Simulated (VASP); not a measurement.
# Which magnetic order does Fe3PO7 (Grattarolaite) take?, part 3 of 4

Aim: compare collinear orders of Fe3PO7 (Grattarolaite). The start is a cell from a database of measured crystal structures.

VASP 6.6.1, plane waves and PAW; the level of theory is named at each step.

Still holding for the runs below: The magnetic state follows from one typed start and may not be the lowest.

So far. Step 2 (Magnetic order, 11 atoms, start order ferro): The largest moment at the end is 4.37 μB, and the moments of the cell sum to 15.00 μB.

## (3) Magnetic order, 22 atoms, start order antiferro q=(1/2,1/2,1/2) (continued)

Level of this step: PBEsol, DFT+U (Fe d 4.5 eV), spin-polarised, from moments of both signs; plane waves and PAW (Fe, P, O) (VASP).

Spin density in the ac plane at fractional y = 0.144, with atoms of Fe and O within 0.2 Å of it.

Ten even steps from '_' (-5.3 e/Å³) to '@' (5.4 e/Å³), each cell a mean:
```
==========================================================
==================================================++++++==
==================================================++++++++
====================================================++++++
==============================================++++++==++++
==============================================++++++++++==
====================--::::====================++++####**++
++==================--..__::==================++++##@@@@**
++++==================::____--==================++++%%@@%%
**++====================--::--====================++++####
++++++==============================================++++++
++++====================================================++
====================================================++====
====================================================++++==
==========================================================
==========================================================
==========================================================
==========================================================
```
Columns run along a (10.3 Å), rows up along c (6.5 Å). Atoms in or near the plane, at fractional coordinates: Fe at (0.93, 0.54), Fe at (0.43, 0.54), O at (0.93, 0.83), O at (0.43, 0.83).

Valence density in the ac plane at fractional y = 0.144, with atoms of Fe and O within 0.2 Å of it. It is the smooth field of the valence electrons, not physical close to the nuclei.

Ten even steps from '0' (0.0 e/Å³) to '9' (7.0 e/Å³), each cell a mean:
```
00000000001221000000000012210
00000000002662000000000014641
10000000001697200000000003894
10000000000278300000000001586
20000000000024310000000000134
10000000001111100000000001111
00000000002541000000000014520
00000000002695100000000004883
10000000000388300000000001696
20000000000035310000000000145
10000000000001100000000000011
00000000000000000000000000000
00000000001220000000000002210
00000000001342000000000002441
00000000000244100000000001353
10000000000123100000000000132
00000000000011100000000000011
00000000000100000000000001100
```
Columns run along a (10.3 Å), rows up along c (6.5 Å). Atoms in or near the plane, at fractional coordinates: Fe at (0.93, 0.54), Fe at (0.43, 0.54), O at (0.93, 0.83), O at (0.43, 0.83).

The largest moment at the end is 4.32 μB, and the moments of the cell sum to 0.00 μB.

## (4) Magnetic order, 22 atoms, start order antiferro q=(0,1/2,1/2)

Input file INCAR:

```
SYSTEM = Fe3PO7
PREC = Normal
ENCUT = 480
EDIFF = 1E-06
NELM = 150
ISMEAR = -1
SIGMA = 0.05
LREAL = Auto
ALGO = Normal
GGA = PS
NBANDS = 97
ISPIN = 2
MAGMOM = 4 -4 -4 4 4 -4 0 0 0 0 0 0 0 0 0 0 0 0 0 0 0 0
LDAU = .TRUE.
LDAUTYPE = 2
LDAUL = 2 -1 -1
LDAUU = 4.5 0 0
LDAUJ = 0 0 0
LDAUPRINT = 1
LASPH = .TRUE.
LMAXMIX = 4
LORBIT = 11
LWAVE = .FALSE.
LCHARG = .FALSE.
KPAR = 4
AMIX = 0.2
BMIX = 1E-04
AMIX_MAG = 0.8
BMIX_MAG = 1E-04
```

Input file POSCAR:

```
Fe3PO7
1.0
    4.0030000000      2.3111331276      2.2876666667
   -8.0060000000      4.6222662552      4.5753333334
   -4.0030000000     -2.3111331275      4.5753333334
Fe P O
6 2 14
Direct
    0.5395000000      0.8045000000      0.5395000000
    0.5395000000      0.3045000000      0.5395000000
    0.5395000000      0.1955000000      0.1485000000
    0.5395000000      0.6955000000      0.1485000000
    0.1485000000      0.0000000000      0.5395000000
    0.1485000000      0.5000000000      0.5395000000
    0.0000000000      0.0000000000      0.0000000000
    0.0000000000      0.5000000000      0.0000000000
    0.2289000000      0.0000000000      0.2289000000
    0.2289000000      0.5000000000      0.2289000000
    0.3895000000      0.1886500000      0.3895000000
    0.3895000000      0.6886500000      0.3895000000
    0.3895000000      0.8113500000      0.7668000000
    0.3895000000      0.3113500000      0.7668000000
    0.7668000000      0.0000000000      0.3895000000
    0.7668000000      0.5000000000      0.3895000000
    0.8330000000      0.6555000000      0.8330000000
    0.8330000000      0.1555000000      0.8330000000
    0.8330000000      0.3445000000      0.1440000000
    0.8330000000      0.8445000000      0.1440000000
    0.1440000000      0.0000000000      0.8330000000
    0.1440000000      0.5000000000      0.8330000000
```

Input file KPOINTS:

```
Automatic mesh
0
Gamma
6 3 6
0 0 0
```

The projector-augmented-wave data sets are Fe, P and O (PBE family, release 64).

Launch:

```sh
> mpirun -np 4 vasp_std
```

Output:

```text
[banner, memory and clock lines left out]
running    4 mpi-ranks, on    1 nodes
[...]
[... a notice as in an earlier step ...]

 LDA part: xc-table for (Slater+PW92), standard interpolation
|                                                                             |
|           W    W    AA    RRRRR   N    N  II  N    N   GGGG   !!!           |
|           W    W   A  A   R    R  NN   N  II  NN   N  G    G  !!!           |
|           W    W  A    A  R    R  N N  N  II  N N  N  G       !!!           |
|           W WW W  AAAAAA  RRRRR   N  N N  II  N  N N  G  GGG   !            |
|           WW  WW  A    A  R   R   N   NN  II  N   NN  G    G                |
|           W    W  A    A  R    R  N    N  II  N    N   GGGG   !!!           |
|                                                                             |
|     Your reciprocal lattice and k-lattice belong to different lattice       |
|     classes:                                                                |
|                                                                             |
|        The reciprocal lattice is simple monoclinic,                         |
|        whereas your k-lattice is rhombohedral (trigonal).                   |
|                                                                             |
|     Results are often still useful ...                                      |
|                                                                             |

 POSCAR, INCAR and KPOINTS ok, starting setup
[...]
entering main loop
       N       E                     dE             d eps       ncg     rms          rms(c)
DAV:   1     0.181930113511E+04    0.18193E+04   -0.59762E+04 21728   0.149E+03
DAV:   2     0.162798625355E+03   -0.16565E+04   -0.14830E+04 22956   0.431E+02
DAV:   3    -0.176111705364E+03   -0.33891E+03   -0.32217E+03 24702   0.222E+02
DAV:   4    -0.201693249827E+03   -0.25582E+02   -0.25276E+02 27304   0.691E+01
[...]
DAV:  21    -0.160816255723E+03    0.11031E-05   -0.25687E-05 29232   0.345E-02    0.161E-02
DAV:  22    -0.160816254069E+03    0.16545E-05   -0.12271E-05 26768   0.178E-02    0.111E-02
DAV:  23    -0.160816254507E+03   -0.43770E-06   -0.29631E-06 18792   0.942E-03
   1 F= -.16081625E+03 E0= -.16081625E+03  d E =-.177145E-09  mag=    -0.0000
```

Wall time 16 min (4 MPI ranks of AMD EPYC 9R14 (Zen 4), shared host); peak memory 5.3 GiB; 61 min of CPU time.

Parts of OUTCAR (step 4):

```text
  Total        3.8319473      3.8025343      1.2345527      0.4655544     -0.6423407     -0.3129130
  in kB       24.1738356     23.9882839      7.7881746      2.9369493     -4.0522054     -1.9740116
  external PRESSURE =      18.6500980 kB  Pullay stress =       0.0000000 kB

 POSITION                                       TOTAL-FORCE (eV/Angst)
 -----------------------------------------------------------------------------------
     -6.44083      3.71861      7.38344         0.114305      0.023263      0.161194
     -2.43783      1.40748      5.09578         0.114305      0.023263      0.161194
     -0.00000      1.80731      2.80811         0.221531     -0.124889      0.406885
     -4.00300      4.11844      5.09578         0.221531     -0.124889      0.406885
     -1.56517     -0.90365      2.80811        -0.001804      0.197630      0.252289
     -5.56817      1.40748      5.09578        -0.001804      0.197630      0.252289
      0.00000      0.00000      0.00000         0.045368     -0.026585      0.387550
     -4.00300      2.31113      2.28767         0.045368     -0.026585      0.387550
      0.00000      0.00000      1.57094        -0.000669      0.001977      0.817229
     -4.00300      2.31113      3.85861        -0.000669      0.001977      0.817229
     -1.51033      0.87199      3.53628        -0.040210     -0.295942     -0.161633
     -5.51333      3.18312      5.82394        -0.040210     -0.295942     -0.161633
     -8.00600      2.87829      8.11161         0.016776      0.008816     -0.134497
     -4.00300      0.56715      5.82394         0.016776      0.008816     -0.134497
[...]
-----------------------------------------------------------------------------------
    total drift:                                0.041222      0.015247      0.066754

  FREE ENERGIE OF THE ION-ELECTRON SYSTEM (eV)
  ---------------------------------------------------
  free  energy   TOTEN  =      -160.8162545067 eV

  energy  without entropy=     -160.8162545065  energy(sigma->0) =     -160.81625451

 magnetization (x)
# of ion       s       p       d       tot
------------------------------------------
    1        0.023   0.054   4.229   4.306
    2       -0.023  -0.054  -4.229  -4.306
    3       -0.021  -0.052  -4.220  -4.294
    4        0.021   0.052   4.220   4.294
    5        0.020   0.050   4.213   4.283
    6       -0.020  -0.050  -4.213  -4.283
    7        0.003   0.006   0.000   0.009
    8       -0.003  -0.006   0.000  -0.009
    9        0.005   0.042   0.000   0.047
   10       -0.005  -0.042   0.000  -0.047
   11       -0.004  -0.094   0.000  -0.098
   12        0.004   0.094   0.000   0.098
   13        0.015   0.317   0.000   0.332
[...]
--------------------------------------------------
tot          0.000   0.000   0.000   0.000

[... 3 further parts left out ...]
[key lines of the parts left out:]
E-fermi :   2.9500
```

The largest moment at the end is 4.31 μB, and the moments of the cell sum to 0.00 μB.

## (5) Magnetic order, 22 atoms, start order antiferro q=(0,1/2,1/2) (run 2)

INCAR: that of step 4 with these lines changed.

```diff
@@ -12,3 +12,3 @@
 ISPIN = 2
-MAGMOM = 4 -4 -4 4 4 -4 0 0 0 0 0 0 0 0 0 0 0 0 0 0 0 0
+MAGMOM = 4 -4 4 -4 4 -4 0 0 0 0 0 0 0 0 0 0 0 0 0 0 0 0
 LDAU = .TRUE.
```

POSCAR is that of step 4.

KPOINTS is that of step 4.

Launch:

```sh
> mpirun -np 4 vasp_std
```

Output:

```text
[banner, memory and clock lines left out]
running    4 mpi-ranks, on    1 nodes
[...]
[... a notice as in an earlier step ...]

 LDA part: xc-table for (Slater+PW92), standard interpolation
 [... a notice as in an earlier step ...]

 POSCAR, INCAR and KPOINTS ok, starting setup
[...]
entering main loop
       N       E                     dE             d eps       ncg     rms          rms(c)
DAV:   1     0.181791066825E+04    0.18179E+04   -0.59711E+04 15520   0.149E+03
DAV:   2     0.165372240601E+03   -0.16525E+04   -0.14823E+04 16265   0.432E+02
DAV:   3    -0.175895664569E+03   -0.34127E+03   -0.32407E+03 17683   0.223E+02
DAV:   4    -0.201723355119E+03   -0.25828E+02   -0.25517E+02 19312   0.693E+01
[...]
DAV:  20    -0.160952555117E+03    0.20578E-05   -0.11865E-04 24472   0.136E-01    0.414E-02
DAV:  21    -0.160952554265E+03    0.85188E-06   -0.46632E-05 18632   0.349E-02    0.113E-02
DAV:  22    -0.160952553773E+03    0.49181E-06   -0.21117E-06 11800   0.156E-02
   1 F= -.16095255E+03 E0= -.16095255E+03  d E =-.994820E-10  mag=     0.0000
```

Run time: 11 min. Hardware: 4 MPI ranks; peak memory 4 GiB.

From OUTCAR (step 5):

```text
  Total        3.8913710      3.7275422      0.1029412      0.1418799      0.3683630      0.6380182
  in kB       24.5487103     23.5151963      0.6494044      0.8950494      2.3238174      4.0249371
  external PRESSURE =      16.2377703 kB  Pullay stress =       0.0000000 kB

 POSITION                                       TOTAL-FORCE (eV/Angst)
 -----------------------------------------------------------------------------------
     -6.44083      3.71861      7.38344         0.068988     -0.104101     -0.143299
     -2.43783      1.40748      5.09578         0.068988     -0.104101     -0.143299
     -0.00000      1.80731      2.80811        -0.055659      0.111796     -0.143299
     -4.00300      4.11844      5.09578        -0.055659      0.111796     -0.143299
     -1.56517     -0.90365      2.80811         0.166265      0.095993      0.183704
     -5.56817      1.40748      5.09578         0.166265      0.095993      0.183704
      0.00000      0.00000      0.00000        -0.014309     -0.008261      0.381921
     -4.00300      2.31113      2.28767        -0.014309     -0.008261      0.381921
      0.00000      0.00000      1.57094         0.006146      0.003548      0.865780
     -4.00300      2.31113      3.85861         0.006146      0.003548      0.865780
     -1.51033      0.87199      3.53628        -0.171335      0.061236      0.216834
     -5.51333      3.18312      5.82394        -0.171335      0.061236      0.216834
     -8.00600      2.87829      8.11161        -0.032636     -0.178999      0.216834
     -4.00300      0.56715      5.82394        -0.032636     -0.178999      0.216834
[...]
-----------------------------------------------------------------------------------
    total drift:                                0.036919      0.021779      0.068623

  FREE ENERGIE OF THE ION-ELECTRON SYSTEM (eV)
  ---------------------------------------------------
  free  energy   TOTEN  =      -160.9525537729 eV

  energy  without entropy=     -160.9525537728  energy(sigma->0) =     -160.95255377

 magnetization (x)
# of ion       s       p       d       tot
------------------------------------------
    1        0.019   0.047   4.204   4.270
    2       -0.019  -0.047  -4.204  -4.270
    3        0.019   0.047   4.204   4.270
    4       -0.019  -0.047  -4.204  -4.270
    5        0.022   0.054   4.225   4.302
    6       -0.022  -0.054  -4.225  -4.302
    7       -0.002  -0.003   0.000  -0.005
    8        0.002   0.003   0.000   0.005
    9        0.012   0.101   0.000   0.113
   10       -0.012  -0.101   0.000  -0.113
   11        0.006   0.108   0.000   0.113
   12       -0.006  -0.108   0.000  -0.113
   13        0.006   0.108   0.000   0.113
[...]
--------------------------------------------------
tot          0.000   0.000   0.000   0.000

[... 1 part as in an earlier step ...]

[... 2 further parts left out ...]
[key lines of the parts left out:]
E-fermi :   2.9869
```

Spin moment in the PAW sphere by atom:

```tsv
atom	spin moment in the PAW sphere (μB)
Fe1	4.27
Fe2	-4.27
Fe3	4.27
Fe4	-4.27
Fe5	4.30
Fe6	-4.30
P7	-0.01
P8	0.01
O9	0.11
O10	-0.11
O11	0.11
O12	-0.11
O13	0.11
O14	-0.11
O15	0.33
O16	-0.33
O17	0.09
O18	-0.09
O19	0.09
O20	-0.09
O21	0.09
O22	-0.09
```

The largest moment at the end is 4.30 μB, and the moments of the cell sum to 0.00 μB.

(Continued in part 4 of 4.)

[Lines on the potential files, build, host, timing and source positions are cut from VASP's logs without a mark.]

[Logs are printed without paths, hosts, clocks, repeated set-up lines and the standing remarks that a program may print on its own settings, such as how far it seeks lower states.]

[Hosts, paths, dates, database ids (printed as entryN), source tags and the programs' standing remarks are cut or masked in the printed files.]

[Runs that stopped without an error message from VASP are left out.]

[In band tables of VASP the shares of atoms and orbitals are scaled to a sum of 1 inside the atoms' spheres.]
